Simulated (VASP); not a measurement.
Level of theory: PBEsol GGA, VASP's PBE PAW potentials (set 64) (plane waves; VASP).

Input for VASP

KPOINTS:
```
Automatic
0
G
6 6 6
0 0 0
```

**INCAR**
```
SYSTEM = BaTiO3
PREC = Accurate
ENCUT = 620
EDIFF = 1E-6
NELM = 100
ALGO = Normal
LREAL = .FALSE.
LASPH = .TRUE.
ISMEAR = 0
SIGMA = 0.05
GGA = PS
LMAXMIX = 4
LWAVE = .FALSE.
LCHARG = .FALSE.
IBRION = 2
ISIF = 3
NSW = 30
EDIFFG = -0.01
LATTICE_CONSTRAINTS = .FALSE. .FALSE. .TRUE.
```

POSCAR:
```
BaTiO3
1
    4.0874242482     0.0000000000     0.0000000000
    0.0000000000     4.0877104187     0.0000000000
    0.0000000000     0.0000000000     3.9669568584
Ba Ti O
1 1 3
Direct
  0.0000000000   0.0000000000   0.0049815169
  0.5000000000   0.5000000000   0.5222209630
  0.5000000000   0.5000000000   0.9749268066
  0.0000000000   0.5000000000   0.4865643564
  0.5000000000   0.0000000000   0.4876823572
```

POTCAR, in this order: Ba_sv Ti_sv O (PBE.64 set). Program: vasp_std.

Output

### OSZICAR
```
...
DAV:   9    -0.419093697943E+02   -0.13739E-01   -0.19720E-01  3832   0.314E+00    0.113E+00
DAV:  10    -0.418975705748E+02    0.11799E-01   -0.89226E-02  4040   0.297E+00    0.330E-01
DAV:  11    -0.418966688244E+02    0.90175E-03   -0.10275E-02  4592   0.724E-01    0.935E-02
DAV:  12    -0.418965624490E+02    0.10638E-03   -0.84678E-04  3816   0.276E-01    0.356E-02
DAV:  13    -0.418965678616E+02   -0.54126E-05   -0.30722E-04  4192   0.178E-01    0.320E-02
DAV:  14    -0.418965551151E+02    0.12746E-04   -0.73757E-05  4216   0.625E-02    0.859E-03
DAV:  15    -0.418965546615E+02    0.45361E-06   -0.57325E-06  3816   0.179E-02
   1 F= -.41896555E+02 E0= -.41896555E+02  d E =-.418966E+02
       N       E                     dE             d eps       ncg     rms          rms(c)
DAV:   1    -0.418686983895E+02    0.27857E-01   -0.53583E+00  3624   0.295E+01    0.133E+00
DAV:   2    -0.419051330707E+02   -0.36435E-01   -0.53639E-01  3216   0.490E+00    0.811E-01
DAV:   3    -0.419026757772E+02    0.24573E-02   -0.32346E-02  4400   0.145E+00    0.324E-01
DAV:   4    -0.419020584327E+02    0.61734E-03   -0.67400E-03  4552   0.632E-01    0.155E-01
DAV:   5    -0.419020148066E+02    0.43626E-04   -0.15984E-03  4856   0.287E-01    0.866E-02
DAV:   6    -0.419020375840E+02   -0.22777E-04   -0.16132E-04  4600   0.115E-01    0.403E-02
DAV:   7    -0.419020470743E+02   -0.94903E-05   -0.41308E-05  4248   0.499E-02    0.885E-03
DAV:   8    -0.419020467685E+02    0.30581E-06   -0.33230E-06  3344   0.148E-02
   2 F= -.41902047E+02 E0= -.41902047E+02  d E =-.549211E-02
       N       E                     dE             d eps       ncg     rms          rms(c)
DAV:   1    -0.418999383290E+02    0.21087E-02   -0.69746E-01  3616   0.108E+01    0.474E-01
DAV:   2    -0.419045052632E+02   -0.45669E-02   -0.68021E-02  3200   0.175E+00    0.276E-01
DAV:   3    -0.419041383507E+02    0.36691E-03   -0.38941E-03  4360   0.524E-01    0.109E-01
DAV:   4    -0.419040474827E+02    0.90868E-04   -0.86237E-04  4616   0.231E-01    0.520E-02
DAV:   5    -0.419040458895E+02    0.15932E-05   -0.20166E-04  4832   0.103E-01    0.303E-02
DAV:   6    -0.419040505346E+02   -0.46451E-05   -0.20557E-05  4680   0.404E-02    0.163E-02
DAV:   7    -0.419040545542E+02   -0.40196E-05   -0.68211E-06  4320   0.221E-02    0.303E-03
DAV:   8    -0.419040548211E+02   -0.26693E-06   -0.60198E-07  1856   0.664E-03
   3 F= -.41904055E+02 E0= -.41904055E+02  d E =-.750016E-02
       N       E                     dE             d eps       ncg     rms          rms(c)
DAV:   1    -0.419078771933E+02   -0.38226E-02   -0.71852E-01  3632   0.112E+01    0.628E-01
DAV:   2    -0.419085653655E+02   -0.68817E-03   -0.86252E-02  3216   0.227E+00    0.305E-01
DAV:   3    -0.419074559090E+02    0.11095E-02   -0.93547E-03  4560   0.678E-01    0.149E-01
DAV:   4    -0.419070834395E+02    0.37247E-03   -0.22850E-03  4824   0.407E-01    0.904E-02
DAV:   5    -0.419070594645E+02    0.23975E-04   -0.31129E-04  4632   0.148E-01    0.428E-02
DAV:   6    -0.419070731400E+02   -0.13675E-04   -0.77801E-05  4952   0.539E-02    0.231E-02
DAV:   7    -0.419070796300E+02   -0.64900E-05   -0.11416E-05  3992   0.270E-02    0.560E-03
DAV:   8    -0.419070805894E+02   -0.95943E-06   -0.18364E-06  2904   0.998E-03
   4 F= -.41907081E+02 E0= -.41907081E+02  d E =-.302577E-02
       N       E                     dE             d eps       ncg     rms          rms(c)
DAV:   1    -0.419110670938E+02   -0.39875E-02   -0.17894E+00  3624   0.177E+01    0.998E-01
DAV:   2    -0.419128337423E+02   -0.17666E-02   -0.21169E-01  3216   0.354E+00    0.473E-01
DAV:   3    -0.419100528340E+02    0.27809E-02   -0.22690E-02  4704   0.105E+00    0.227E-01
DAV:   4    -0.419091870874E+02    0.86575E-03   -0.53703E-03  4832   0.619E-01    0.140E-01
DAV:   5    -0.419091245074E+02    0.62580E-04   -0.74568E-04  4592   0.233E-01    0.653E-02
DAV:   6    -0.419091566210E+02   -0.32114E-04   -0.19544E-04  4992   0.848E-02    0.354E-02
DAV:   7    -0.419091704120E+02   -0.13791E-04   -0.26551E-05  3760   0.424E-02    0.709E-03
DAV:   8    -0.419091718911E+02   -0.14791E-05   -0.41462E-06  3760   0.145E-02    0.248E-03
DAV:   9    -0.419091720207E+02   -0.12960E-06   -0.26511E-07  1688   0.513E-03
   5 F= -.41909172E+02 E0= -.41909172E+02  d E =-.511720E-02
       N       E                     dE             d eps       ncg     rms          rms(c)
DAV:   1    -0.419092301656E+02   -0.58274E-04   -0.33239E-02  3640   0.240E+00    0.136E-01
DAV:   2    -0.419092642002E+02   -0.34035E-04   -0.39439E-03  3224   0.482E-01    0.640E-02
DAV:   3    -0.419092130980E+02    0.51102E-04   -0.42633E-04  4528   0.143E-01    0.311E-02
DAV:   4    -0.419091972761E+02    0.15822E-04   -0.10331E-04  4808   0.860E-02    0.189E-02
DAV:   5    -0.419091967621E+02    0.51394E-06   -0.13624E-05  4352   0.315E-02    0.895E-03
DAV:   6    -0.419091979723E+02   -0.12101E-05   -0.36423E-06  4376   0.119E-02    0.476E-03
DAV:   7    -0.419091986455E+02   -0.67321E-06   -0.46463E-07  1752   0.578E-03
   6 F= -.41909199E+02 E0= -.41909199E+02  d E =-.514382E-02
       N       E                     dE             d eps       ncg     rms          rms(c)
DAV:   1    -0.419043824157E+02    0.48156E-02   -0.80302E-01  3584   0.106E+01    0.221E-01
DAV:   2    -0.419101288469E+02   -0.57464E-02   -0.64308E-02  3408   0.165E+00    0.175E-01
DAV:   3    -0.419101458459E+02   -0.16999E-04   -0.25998E-03  4152   0.367E-01    0.103E-01
DAV:   4    -0.419100864579E+02    0.59388E-04   -0.31328E-04  4120   0.170E-01    0.595E-02
DAV:   5    -0.419100767439E+02    0.97140E-05   -0.13972E-04  3824   0.100E-01    0.118E-02
DAV:   6    -0.419100761467E+02    0.59718E-06   -0.15318E-05  3688   0.387E-02    0.677E-03
DAV:   7    -0.419100757009E+02    0.44586E-06   -0.21939E-06  2384   0.154E-02
   7 F= -.41910076E+02 E0= -.41910076E+02  d E =-.877055E-03
       N       E                     dE             d eps       ncg     rms          rms(c)
DAV:   1    -0.419097974451E+02    0.27870E-03   -0.42132E-02  3584   0.244E+00    0.492E-02
DAV:   2    -0.419101015140E+02   -0.30407E-03   -0.33818E-03  3416   0.379E-01    0.381E-02
DAV:   3    -0.419101021752E+02   -0.66118E-06   -0.13533E-04  4152   0.836E-02    0.222E-02
DAV:   4    -0.419100990156E+02    0.31596E-05   -0.15714E-05  4136   0.382E-02    0.131E-02
DAV:   5    -0.419100985042E+02    0.51143E-06   -0.72150E-06  3616   0.230E-02
   8 F= -.41910099E+02 E0= -.41910099E+02  d E =-.899859E-03
       N       E                     dE             d eps       ncg     rms          rms(c)
DAV:   1    -0.419104603348E+02   -0.36132E-03   -0.19471E-01  3072   0.372E+00    0.202E-01
DAV:   2    -0.419105468385E+02   -0.86504E-04   -0.85466E-03  3520   0.715E-01    0.934E-02
DAV:   3    -0.419104158234E+02    0.13102E-03   -0.88997E-04  4496   0.198E-01    0.430E-02
DAV:   4    -0.419103876139E+02    0.28210E-04   -0.20785E-04  4968   0.117E-01    0.263E-02
DAV:   5    -0.419103862695E+02    0.13444E-05   -0.24299E-05  4472   0.446E-02    0.118E-02
DAV:   6    -0.419103885380E+02   -0.22685E-05   -0.87932E-06  4896   0.199E-02    0.726E-03
DAV:   7    -0.419103892640E+02   -0.72604E-06   -0.11272E-06  2344   0.832E-03
   9 F= -.41910389E+02 E0= -.41910389E+02  d E =-.290760E-03
       N       E                     dE             d eps       ncg     rms          rms(c)
DAV:   1    -0.419104164035E+02   -0.27865E-04   -0.25868E-02  3072   0.136E+00    0.738E-02
DAV:   2    -0.419104275990E+02   -0.11196E-04   -0.11340E-03  3520   0.261E-01    0.340E-02
DAV:   3    -0.419104102006E+02    0.17398E-04   -0.11807E-04  4504   0.722E-02    0.155E-02
DAV:   4    -0.419104066832E+02    0.35173E-05   -0.27642E-05  4944   0.427E-02    0.963E-03
DAV:   5    -0.419104067337E+02   -0.50432E-07   -0.30663E-06  3240   0.163E-02
  10 F= -.41910407E+02 E0= -.41910407E+02  d E =-.308229E-03
```

File OUTCAR:
```
------------------------ aborting loop because EDIFF is reached ----------------------------------------
  FORCE on cell =-STRESS in cart. coord.  units (eV):
  Direction    XX          YY          ZZ          XY          YZ          ZX
  --------------------------------------------------------------------------------------
  Total       -3.3714684     -3.3770192      0.0345917      0.0000000      0.0000000      0.0000000
  in kB      -82.2160374    -82.3513975      0.8435465      0.0000000      0.0000000      0.0000000
  external PRESSURE =     -54.5746295 kB  Pullay stress =       0.0000000 kB
  volume of cell :       65.70
      direct lattice vectors                 reciprocal lattice vectors
     4.087424248  0.000000000  0.000000000     0.244652852  0.000000000  0.000000000
     0.000000000  4.087710419  0.000000000     0.000000000  0.244635725  0.000000000
     0.000000000  0.000000000  3.932269699     0.000000000  0.000000000  0.254306056
 POSITION                                       TOTAL-FORCE (eV/Angst)
 -----------------------------------------------------------------------------------
      0.00000      0.00000      0.00070         0.000000      0.000000     -0.009744
      2.04371      2.04386      2.00380         0.000000      0.000000      0.005232
      2.04371      2.04386      3.87374         0.000000      0.000000     -0.004776
      0.00000      2.04386      1.93010         0.000000      0.000000      0.002849
      2.04371      0.00000      1.92943         0.000000      0.000000      0.006438
 -----------------------------------------------------------------------------------
    total drift:                                0.000000      0.000000     -0.000159
  FREE ENERGIE OF THE ION-ELECTRON SYSTEM (eV)
  ---------------------------------------------------
  free  energy   TOTEN  =       -41.9104067337 eV

  energy  without entropy=      -41.9104067337  energy(sigma->0) =      -41.91040673

 reached required accuracy - stopping structural energy minimisation
```
(Selected blocks of OUTCAR.)

### CONTCAR
```
BaTiO3
   1.00000000000000
     4.0874242481999996    0.0000000000000000    0.0000000000000000
     0.0000000000000000    4.0877104187000004    0.0000000000000000
     0.0000000000000000    0.0000000000000000    3.9322696993633870
  Ba              Ti              O
     1     1     3
Direct
     0.0000000000000000    0.0000000000000000    0.0001788156273936
     0.5000000000000000    0.5000000000000000    0.5095785393160585
     0.5000000000000000    0.5000000000000000    0.9851152546068054
     0.0000000000000000    0.5000000000000000    0.4908369676500035
     0.5000000000000000    0.0000000000000000    0.4906664228997498
```

File OUTCAR:
```
 val. band max:        3.5133105417   @ k =   0.5000   0.5000   0.5000

 cond. band min:       5.1542087949   @ k =   0.0000   0.0000   0.0000


 Fermi energy:         3.9065624760

 k-point     1 :       0.0000    0.0000    0.0000
  band No.  band energies     occupation
      1     -52.9059      2.00000
      2     -29.2608      2.00000
      3     -29.2123      2.00000
      4     -29.2122      2.00000
      5     -21.3184      2.00000
      6     -13.3254      2.00000
      7     -12.6128      2.00000
      8     -12.4512      2.00000
      9      -6.5366      2.00000
     10      -6.5364      2.00000
     11      -6.3952      2.00000
     12       1.1320      2.00000
     13       1.1321      2.00000
     14       1.2207      2.00000
     15       2.3169      2.00000
     16       2.3171      2.00000
     17       2.5335      2.00000
     18       3.2598      2.00000
     19       3.2607      2.00000
     20       3.2950      2.00000
     21       5.1542      0.00000
     22       5.3646      0.00000
     23       5.3654      0.00000
     24       7.2031      0.00000

 k-point     2 :       0.1667    0.0000    0.0000
  band No.  band energies     occupation
      1     -52.9057      2.00000
      2     -29.2604      2.00000
      3     -29.2224      2.00000
      4     -29.2119      2.00000
      5     -21.2941      2.00000
      6     -13.3623      2.00000
      7     -12.5840      2.00000
      8     -12.4395      2.00000
      9      -6.5019      2.00000
     10      -6.4241      2.00000
     11      -6.3606      2.00000
     12       0.7680      2.00000
     13       1.0216      2.00000
     14       1.1677      2.00000
     15       2.0275      2.00000
     16       2.1322      2.00000
     17       2.3052      2.00000
     18       2.6863      2.00000
     19       3.0623      2.00000
     20       3.1562      2.00000
     21       5.3911      0.00000
     22       5.6500      0.00000
     23       5.7484      0.00000
     24       7.4100      0.00000
...
```

Unless said otherwise, spin-orbit coupling is left out, though it shifts the bands of the heavy elements here.

The compound is BaTiO3 in the tetragonal perovskite structure. This cell is a film held at an in-plane strain of +3 % and +3 %. Symmetry was kept, so distortions that lower it aren't found.
